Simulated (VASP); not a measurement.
AlB2 (AlB2 type) is relaxed at rising pressure, each step from the one before. Symmetry mostly holds the structure type, and other phases were not tried. The mesh follows the cell, and a change of mesh leaves a small step in the series.

Consider the following.

```xyz
3
Lattice="1.5032 -2.6036 0.0000 1.5032 2.6036 0.0000 0.0000 0.0000 3.2922" Properties=species:S:1:pos:R:3 pbc="T T T"
Al     0.0000     0.0000     0.0000
B      1.5032     0.8679     1.6461
B      1.5032    -0.8679     1.6461
```

Computed with PBE GGA, VASP's PBE PAW potentials (set 64) (plane waves; VASP). Run with 620 eV cut-off, 12×12×9 Γ-centred mesh, first-order Methfessel-Paxton smearing of 0.10 eV, potentials Al B.

```json
[
 {"P (GPa)": "0", "V (Å³/atom)": "8.59", "H − H(0) (eV/atom)": "0.000", "space group": "P6/mmm", "gap on the mesh (eV)": "0.00", "k-mesh": "12×12×9"},
 {"P (GPa)": "5", "V (Å³/atom)": "8.36", "H − H(0) (eV/atom)": "0.264", "space group": "P6/mmm", "gap on the mesh (eV)": "0.00", "k-mesh": "12×12×9"},
 {"P (GPa)": "10", "V (Å³/atom)": "8.17", "H − H(0) (eV/atom)": "0.521", "space group": "P6/mmm", "gap on the mesh (eV)": "0.00", "k-mesh": "12×12×10"},
 {"P (GPa)": "20", "V (Å³/atom)": "7.83", "H − H(0) (eV/atom)": "1.020", "space group": "P6/mmm", "gap on the mesh (eV)": "0.00", "k-mesh": "12×12×10"},
 {"P (GPa)": "30", "V (Å³/atom)": "7.54", "H − H(0) (eV/atom)": "1.499", "space group": "P6/mmm", "gap on the mesh (eV)": "0.00", "k-mesh": "12×12×10"},
 {"P (GPa)": "45", "V (Å³/atom)": "7.19", "H − H(0) (eV/atom)": "2.188", "space group": "P6/mmm", "gap on the mesh (eV)": "0.00", "k-mesh": "12×12×10"}
]
```

Pressures at which the relaxation failed are left out.

The compound is AlB2 in the AlB2 type structure. The electron count is odd and the run is not spin-polarised, which forces a metal.
